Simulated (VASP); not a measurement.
Calculation: PBE GGA, VASP's PBE PAW potentials (set 64) (plane waves; VASP 6.6.1).

Input for VASP

### POSCAR
```
V
1
   -4.5450000000     4.5450000000     4.5450000000
    4.5450000000    -4.5450000000     4.5450000000
    4.5450000000     4.5450000000    -4.5450000000
V
27
Direct
  0.0000000000   0.0000000000   0.0000000000
  0.0000000000   0.0000000000   0.3333330000
  0.0000000000   0.0000000000   0.6666670000
  0.0000000000   0.3333330000   0.0000000000
  0.0000000000   0.3333330000   0.3333330000
  0.0000000000   0.3333330000   0.6666670000
  0.0000000000   0.6666670000   0.0000000000
  0.0000000000   0.6666670000   0.3333330000
  0.0000000000   0.6666670000   0.6666670000
  0.3333330000   0.0000000000   0.0000000000
  0.3333330000   0.0000000000   0.3333330000
  0.3333330000   0.0000000000   0.6666670000
  0.3333330000   0.3333330000   0.0000000000
  0.3333330000   0.3333330000   0.3333330000
  0.3333330000   0.3333330000   0.6666670000
  0.3333330000   0.6666670000   0.0000000000
  0.3333330000   0.6666670000   0.3333330000
  0.3333330000   0.6666670000   0.6666670000
  0.6666670000   0.0000000000   0.0000000000
  0.6666670000   0.0000000000   0.3333330000
  0.6666670000   0.0000000000   0.6666670000
  0.6666670000   0.3333330000   0.0000000000
  0.6666670000   0.3333330000   0.3333330000
  0.6666670000   0.3333330000   0.6666670000
  0.6666670000   0.6666670000   0.0000000000
  0.6666670000   0.6666670000   0.3333330000
  0.6666670000   0.6666670000   0.6666670000
```

**KPOINTS**
```
Automatic mesh
0
Gamma
1 1 1
0 0 0
```

INCAR:
```
! general
SYSTEM      = V
PREC        = Normal
ENCUT       = 300
LREAL       = Auto
ISYM        = 0

! electronic loop
EDIFF       = 1E-5
NELM        = 100
NELMIN      = 4
ALGO        = Fast

! smearing
ISMEAR      = -1
SIGMA       = 0.0259

! functional
GGA         = PE

! ions
IBRION      = 0
NSW         = 50
ISIF        = 2
POTIM       = 2
TEBEG       = 300
TEEND       = 300
MDALGO      = 2
SMASS       = -3
RANDOM_SEED = 342898 0 0

! output
LWAVE       = F
LCHARG      = F
```

POTCAR, in this order: V_sv (PBE.64 set). Program: vasp_gam.

Output of the run:

File OUTCAR:
```
 ion  position               nearest neighbor table
   1  0.000  0.000  0.000-   2 2.62   3 2.62   4 2.62   7 2.62  10 2.62  14 2.62  19 2.62  27 2.62
 Subroutine IBZKPT returns following result:
 Found      1 irreducible k-points:

 Following reciprocal coordinates:
            Coordinates               Weight
  0.000000  0.000000  0.000000      1.000000
   k-points           NKPTS =      1   k-points in BZ     NKDIM =      1   number of bands    NBANDS=    210
   number of dos      NEDOS =    301   number of ions     NIONS =     27
   total plane-waves  NPLWV =  46656
   dimension x,y,z NGX =    36 NGY =   36 NGZ =   36
   dimension x,y,z NGXF=    72 NGYF=   72 NGZF=   72
   ions per type =              27
   PREC   = normal    normal or accurate (medium, high low for compatibility)
   ISTART =      0    job   : 0-new  1-cont  2-samecut
   ICHARG =      2    charge: 1-file 2-atom 10-const
   ISPIN  =      1    spin polarized calculation?
   LNONCOLLINEAR =      F non collinear calculations
   LSORBIT =      F    spin-orbit coupling
   INIWAV =      1    electr: 0-lowe 1-rand  2-diag
   ENCUT  =  300.0 eV  22.05 Ry    4.70 a.u.  11.12 11.12 11.12*2*pi/ulx,y,z
   NELM   =    100;   NELMIN=  4; NELMDL= -5     # of ELM steps
   EDIFF  = 0.1E-04   stopping-criterion for ELM
   LREAL  =      T    real-space projection
   NLSPLINE    = F    spline interpolate recip. space projectors
   LMAXMIX     =    2 max onsite mixed and CHGCAR
   VOSKOWN=      0    Vosko Wilk Nusair interpolation
   EDIFFG = 0.1E-03   stopping-criterion for IOM
   NSW    =     50    number of steps for IOM
   NBLOCK =      1;   KBLOCK =     50    inner block; outer block
   IBRION =      0    ionic relax: 0-MD 1-quasi-New 2-CG
   NFREE  =      0    steps in history (QN), initial steepest desc. (CG)
   ISIF   =      2    stress and relaxation
   ISYM   =      0    0-nonsym 1-usesym 2-fastsym
   TEIN   =  300.0    initial temperature
   TEBEG  =  300.0;   TEEND  = 300.0 temperature during run
   SMASS  =  -3.00    Nose mass-parameter (am)
   PSTRESS=    0.0 pullay stress
   NELECT =     351.0000    total number of electrons
...
```

### OSZICAR
```
...
     39 T=   284. E= -.24438302E+03 F= -.24533851E+03 E0= -.24530559E+03  EK= 0.95549E+00 SP= 0.00E+00 SK= 0.00E+00
       N       E                     dE             d eps       ncg     rms          rms(c)
DAV:   1    -0.245358088181E+03   -0.19582E-01   -0.60077E-02   664   0.676E+00    0.202E-01
RMM:   2    -0.245365106313E+03   -0.70181E-02   -0.64103E-02   513   0.704E-01    0.579E-01
RMM:   3    -0.245360997333E+03    0.41090E-02   -0.87869E-03   420   0.281E-01    0.136E-01
RMM:   4    -0.245361191580E+03   -0.19425E-03   -0.38970E-03   533   0.962E-02    0.504E-02
RMM:   5    -0.245361236151E+03   -0.44572E-04   -0.66770E-04   518   0.455E-02    0.406E-02
RMM:   6    -0.245361234027E+03    0.21242E-05   -0.80923E-05   363   0.191E-02
     40 T=   291. E= -.24438286E+03 F= -.24536123E+03 E0= -.24532770E+03  EK= 0.97838E+00 SP= 0.00E+00 SK= 0.00E+00
       N       E                     dE             d eps       ncg     rms          rms(c)
DAV:   1    -0.245377775092E+03   -0.16539E-01   -0.52170E-02   664   0.678E+00    0.159E-01
RMM:   2    -0.245382340172E+03   -0.45651E-02   -0.44756E-02   541   0.626E-01    0.303E-01
RMM:   3    -0.245381339991E+03    0.10002E-02   -0.46702E-03   421   0.213E-01    0.635E-02
RMM:   4    -0.245381505414E+03   -0.16542E-03   -0.20196E-03   532   0.798E-02    0.714E-02
RMM:   5    -0.245381471174E+03    0.34240E-04   -0.24356E-04   434   0.421E-02    0.382E-02
RMM:   6    -0.245381463550E+03    0.76232E-05   -0.91598E-05   392   0.200E-02
     41 T=   297. E= -.24438277E+03 F= -.24538146E+03 E0= -.24534725E+03  EK= 0.99869E+00 SP= 0.00E+00 SK= 0.00E+00
       N       E                     dE             d eps       ncg     rms          rms(c)
DAV:   1    -0.245395945026E+03   -0.14474E-01   -0.53740E-02   638   0.679E+00    0.886E-02
RMM:   2    -0.245398684543E+03   -0.27395E-02   -0.27903E-02   458   0.520E-01    0.100E-01
RMM:   3    -0.245398809420E+03   -0.12488E-03   -0.20328E-03   486   0.141E-01    0.507E-02
RMM:   4    -0.245398824619E+03   -0.15199E-04   -0.35125E-04   507   0.523E-02    0.389E-02
RMM:   5    -0.245398825490E+03   -0.87100E-06   -0.78898E-05   404   0.285E-02
     42 T=   302. E= -.24438240E+03 F= -.24539883E+03 E0= -.24536398E+03  EK= 0.10164E+01 SP= 0.00E+00 SK= 0.00E+00
       N       E                     dE             d eps       ncg     rms          rms(c)
DAV:   1    -0.245410223178E+03   -0.11399E-01   -0.52186E-02   662   0.686E+00    0.788E-02
RMM:   2    -0.245413100545E+03   -0.28774E-02   -0.28422E-02   513   0.522E-01    0.161E-01
RMM:   3    -0.245413009607E+03    0.90938E-04   -0.20550E-03   430   0.148E-01    0.622E-02
RMM:   4    -0.245413035243E+03   -0.25636E-04   -0.46090E-04   528   0.540E-02    0.519E-02
RMM:   5    -0.245413037196E+03   -0.19530E-05   -0.69094E-05   386   0.271E-02
     43 T=   307. E= -.24438195E+03 F= -.24541304E+03 E0= -.24537770E+03  EK= 0.10311E+01 SP= 0.00E+00 SK= 0.00E+00
       N       E                     dE             d eps       ncg     rms          rms(c)
DAV:   1    -0.245420787242E+03   -0.77520E-02   -0.57018E-02   640   0.692E+00    0.973E-02
RMM:   2    -0.245424375579E+03   -0.35883E-02   -0.35649E-02   527   0.576E-01    0.277E-01
RMM:   3    -0.245423700216E+03    0.67536E-03   -0.31997E-03   420   0.186E-01    0.983E-02
RMM:   4    -0.245423749930E+03   -0.49714E-04   -0.10576E-03   524   0.660E-02    0.654E-02
RMM:   5    -0.245423763417E+03   -0.13488E-04   -0.15502E-04   460   0.310E-02    0.618E-02
RMM:   6    -0.245423765065E+03   -0.16473E-05   -0.19812E-05   260   0.125E-02
     44 T=   310. E= -.24438171E+03 F= -.24542377E+03 E0= -.24538799E+03  EK= 0.10421E+01 SP= 0.00E+00 SK= 0.00E+00
       N       E                     dE             d eps       ncg     rms          rms(c)
DAV:   1    -0.245427538132E+03   -0.37747E-02   -0.50919E-02   664   0.695E+00    0.674E-02
RMM:   2    -0.245430929835E+03   -0.33917E-02   -0.33662E-02   532   0.552E-01    0.197E-01
RMM:   3    -0.245430765494E+03    0.16434E-03   -0.23212E-03   426   0.159E-01    0.912E-02
RMM:   4    -0.245430793497E+03   -0.28003E-04   -0.52240E-04   524   0.552E-02    0.788E-02
RMM:   5    -0.245430807569E+03   -0.14072E-04   -0.94868E-05   423   0.283E-02    0.826E-02
RMM:   6    -0.245430794579E+03    0.12990E-04   -0.12938E-04   471   0.311E-02    0.591E-02
RMM:   7    -0.245430773496E+03    0.21083E-04   -0.92345E-05   390   0.263E-02    0.275E-02
RMM:   8    -0.245430771549E+03    0.19468E-05   -0.24622E-05   277   0.120E-02
     45 T=   312. E= -.24438167E+03 F= -.24543077E+03 E0= -.24539435E+03  EK= 0.10491E+01 SP= 0.00E+00 SK= 0.00E+00
       N       E                     dE             d eps       ncg     rms          rms(c)
DAV:   1    -0.245430599366E+03    0.17413E-03   -0.70707E-02   664   0.708E+00    0.244E-01
RMM:   2    -0.245433938923E+03   -0.33396E-02   -0.38098E-02   479   0.611E-01    0.111E-01
RMM:   3    -0.245434246316E+03   -0.30739E-03   -0.35055E-03   458   0.188E-01    0.123E-01
RMM:   4    -0.245434144347E+03    0.10197E-03   -0.69145E-04   422   0.809E-02    0.592E-02
RMM:   5    -0.245434116070E+03    0.28278E-04   -0.22474E-04   466   0.417E-02    0.210E-02
RMM:   6    -0.245434124919E+03   -0.88496E-05   -0.11113E-04   400   0.204E-02    0.230E-02
RMM:   7    -0.245434121136E+03    0.37836E-05   -0.19873E-05   274   0.118E-02
     46 T=   313. E= -.24438162E+03 F= -.24543412E+03 E0= -.24539647E+03  EK= 0.10525E+01 SP= 0.00E+00 SK= 0.00E+00
       N       E                     dE             d eps       ncg     rms          rms(c)
DAV:   1    -0.245431283801E+03    0.28411E-02   -0.65237E-02   640   0.693E+00    0.797E-02
RMM:   2    -0.245434487854E+03   -0.32041E-02   -0.32700E-02   522   0.565E-01    0.200E-01
RMM:   3    -0.245434238226E+03    0.24963E-03   -0.23807E-03   424   0.162E-01    0.799E-02
RMM:   4    -0.245434271136E+03   -0.32911E-04   -0.64286E-04   534   0.575E-02    0.599E-02
RMM:   5    -0.245434271443E+03   -0.30714E-06   -0.95860E-05   418   0.284E-02
     47 T=   313. E= -.24438135E+03 F= -.24543427E+03 E0= -.24539438E+03  EK= 0.10529E+01 SP= 0.00E+00 SK= 0.00E+00
       N       E                     dE             d eps       ncg     rms          rms(c)
DAV:   1    -0.245429094241E+03    0.51769E-02   -0.56485E-02   616   0.691E+00    0.995E-02
RMM:   2    -0.245432311769E+03   -0.32175E-02   -0.32803E-02   524   0.544E-01    0.241E-01
RMM:   3    -0.245431893581E+03    0.41819E-03   -0.24924E-03   422   0.166E-01    0.118E-01
RMM:   4    -0.245431926408E+03   -0.32827E-04   -0.67601E-04   518   0.581E-02    0.101E-01
RMM:   5    -0.245431954146E+03   -0.27738E-04   -0.11706E-04   440   0.290E-02    0.110E-01
RMM:   6    -0.245431936985E+03    0.17161E-04   -0.37124E-04   484   0.541E-02    0.772E-02
RMM:   7    -0.245431891023E+03    0.45962E-04   -0.19487E-04   442   0.346E-02    0.314E-02
RMM:   8    -0.245431890228E+03    0.79532E-06   -0.62829E-05   375   0.123E-02
     48 T=   313. E= -.24438104E+03 F= -.24543189E+03 E0= -.24538860E+03  EK= 0.10509E+01 SP= 0.00E+00 SK= 0.00E+00
       N       E                     dE             d eps       ncg     rms          rms(c)
DAV:   1    -0.245424994361E+03    0.68967E-02   -0.71196E-02   638   0.707E+00    0.227E-01
RMM:   2    -0.245427914652E+03   -0.29203E-02   -0.34345E-02   434   0.576E-01    0.871E-02
RMM:   3    -0.245428256056E+03   -0.34140E-03   -0.30360E-03   472   0.172E-01    0.116E-01
RMM:   4    -0.245428130803E+03    0.12525E-03   -0.58443E-04   419   0.763E-02    0.336E-02
RMM:   5    -0.245428147152E+03   -0.16349E-04   -0.30424E-04   520   0.382E-02    0.303E-02
RMM:   6    -0.245428144939E+03    0.22130E-05   -0.58157E-05   336   0.197E-02
     49 T=   312. E= -.24438107E+03 F= -.24542814E+03 E0= -.24538081E+03  EK= 0.10471E+01 SP= 0.00E+00 SK= 0.00E+00
       N       E                     dE             d eps       ncg     rms          rms(c)
DAV:   1    -0.245420838228E+03    0.73089E-02   -0.80348E-02   640   0.693E+00    0.872E-02
RMM:   2    -0.245424276620E+03   -0.34384E-02   -0.35302E-02   476   0.592E-01    0.169E-01
RMM:   3    -0.245424197018E+03    0.79601E-04   -0.24920E-03   434   0.167E-01    0.643E-02
RMM:   4    -0.245424232440E+03   -0.35422E-04   -0.60436E-04   535   0.597E-02    0.502E-02
RMM:   5    -0.245424230788E+03    0.16522E-05   -0.99891E-05   434   0.312E-02
     50 T=   310. E= -.24438097E+03 F= -.24542423E+03 E0= -.24537288E+03  EK= 0.10433E+01 SP= 0.00E+00 SK= 0.00E+00
```

**OUTCAR**
```
------------------------ aborting loop because EDIFF is reached ----------------------------------------
  FORCE on cell =-STRESS in cart. coord.  units (eV):
  Direction    XX          YY          ZZ          XY          YZ          ZX
  --------------------------------------------------------------------------------------
  Total      -14.3709215    -14.1359958    -14.5957281     -1.4095912     -0.6731239      0.5089010
  in kB      -61.3103149    -60.3080570    -62.2694016     -6.0137047     -2.8717322      2.1711119
  external PRESSURE =     -61.2959245 kB  Pullay stress =       0.0000000 kB
  kinetic pressure (ideal gas correction) =      2.98 kB
  total pressure  =    -58.32 kB
  Total+kin.   -57.749     -57.707     -59.507      -6.288      -3.907       2.125
  volume of cell :      375.54
      direct lattice vectors                 reciprocal lattice vectors
    -4.545000000  4.545000000  4.545000000     0.000000000  0.110011001  0.110011001
     4.545000000 -4.545000000  4.545000000     0.110011001  0.000000000  0.110011001
     4.545000000  4.545000000 -4.545000000     0.110011001  0.110011001  0.000000000
 POSITION                                       TOTAL-FORCE (eV/Angst)
 -----------------------------------------------------------------------------------
      4.51259      4.50526      4.51475        -0.428702      0.765530      0.055501
      1.53131      1.56628     -1.52770         0.089616     -0.235829     -0.281420
      2.99807      3.03008      6.05987         0.029114      0.083957      0.266316
      1.43761      7.52251      1.51711         0.125838      0.076126      0.353860
      3.03948      0.10947     -0.10734         0.292167     -0.686868      0.251759
      0.01376      6.05720      3.01323        -0.313588     -0.089656      0.122467
      7.55472      1.43652     -1.43053         0.234398      0.375900     -0.430697
      0.05539      3.00449      6.07490         0.411947      0.135259      0.094119
      6.11990      0.02121      0.02461        -0.303589     -0.087389     -0.083637
      7.54994      1.52591      1.43774        -0.089311     -0.674551      0.334745
      4.48752     -1.52433      4.56387         0.844034     -0.073030     -0.347545
      6.09656     -0.01036      2.95853        -0.162040     -0.682189      0.437441
      4.43717      4.47042     -1.51244         0.391567      0.209587     -0.323701
      1.50003      1.55314      1.42599        -0.230111      0.100812      0.435543
      3.08156      2.97413     -0.00672        -0.674922      0.417151     -0.706743
      6.00862      2.96948     -0.01040         0.525967      0.024083      0.190642
      3.10919     -0.02624      3.04107        -0.661189      0.063893      0.380511
      4.59721      1.48936      1.49726         0.125318      0.286368     -0.506646
      6.04548      3.01290      2.98072         0.105538      0.506917      0.008078
     -1.48480      4.57087      1.57259        -0.255907      0.316787     -0.269736
     -0.04432      6.11751      0.06971         0.041319     -0.540871     -0.229699
      2.98806      5.98329      0.03311         0.590929      0.356763     -0.338949
      0.05741      3.08146      3.08073        -0.262644      0.185426     -0.516760
      1.54256      4.55822      1.55301        -0.687165     -0.105230      0.154583
      4.55672      4.51170      1.50812         0.131120      0.466351      0.507845
      1.55026      1.58566      4.62183        -0.052637     -0.272951      0.071036
      3.01300      3.16887      3.04136         0.190163     -0.926142      0.370090
 -----------------------------------------------------------------------------------
    total drift:                                0.007233     -0.003796     -0.000999
  FREE ENERGIE OF THE ION-ELECTRON SYSTEM (eV)
  ---------------------------------------------------
  free  energy   TOTEN  =      -245.4242307881 eV

  energy  without entropy=     -245.3215336200  energy(sigma->0) =     -245.37288220
  ENERGY OF THE ELECTRON-ION-THERMOSTAT SYSTEM (eV)
  ---------------------------------------------------
% ion-electron   TOTEN  =      -245.424231  see above
  kinetic energy EKIN   =         1.043256
  kin. lattice  EKIN_LAT=         0.000000  (temperature  310.42 K)
  nose potential ES     =         0.000000
  nose kinetic   EPS    =         0.000000
  ---------------------------------------------------
  total energy   ETOTAL =      -244.380974 eV
```
(Selected blocks of OUTCAR.)

CONTCAR:
```
V
   1.00000000000000
    -4.5449999999999999    4.5449999999999999    4.5449999999999999
     4.5449999999999999   -4.5449999999999999    4.5449999999999999
     4.5449999999999999    4.5449999999999999   -4.5449999999999999
  V
    27
Direct
    -0.0076997707310817   -0.0068938565009646   -0.0079372157498966
     0.0042442191012350    0.0003974329329384    0.3407684879446425
    -0.0000056634582937   -0.0035269208188927    0.6631632257687908
    -0.0055422772628375    0.3250514774962178   -0.0142887167547951
     0.0002335064848340    0.3225675339692557    0.3464187632249943
    -0.0021525273801075    0.3330019743246976    0.6678724874123462
     0.0006598800211805    0.6737292309000834   -0.0108637457615763
    -0.0011675390570828    0.6743985744737168    0.3366198668517699
     0.0050413971700314    0.6759640873089057    0.6755901024830883
     0.3260344579207967   -0.0112561053199974   -0.0015566241760770
     0.3343831779266254   -0.0042468330130188    0.3259842332355353
     0.3243310999268859   -0.0038407273496173    0.6695482060227261
     0.3254106785566001    0.3217530396007476   -0.0200671132033663
     0.3277372008535748    0.3218950597530552    0.3358825113457643
     0.3264479107409994    0.3382666232760743    0.6661929682418585
     0.3255314221284177    0.6598703474363009   -0.0123103420667136
     0.3316650810345946    0.6765961571643864    0.3391580361424188
     0.3285608200274281    0.6704581614646240    0.6695892832760020
     0.6593642009482317   -0.0070188871342386   -0.0034782256094235
     0.6758471893978421    0.0096570894666735    0.3395008498103774
     0.6806616779848367    0.0027935770972586    0.6681178146930874
     0.6618702243110209    0.3323626856912427   -0.0130524561423071
     0.6779089043435290    0.3452301531125055    0.3453104828927419
     0.6723026188169143    0.3405468356059091    0.6711522281270561
     0.6622465209643595    0.6671987829021379   -0.0023739759727168
     0.6828918336725087    0.6789974283364625    0.3449852423170043
     0.6831937555569558    0.6660470778235368    0.6800736256466677
```

At this cut-off the stress carries a Pulay error, which pulls relaxed volumes low.

The cell is a 27-atom supercell, built from V (bcc) and sampled at Γ alone. That is far too coarse for a metal: the energies, forces, stress and course of the temperature belong to this small cell at one k-point and are not converged values for bulk vanadium. Its lattice is the typed one, not relaxed at this level. The run is not spin-polarised, so no magnetic state was tried.
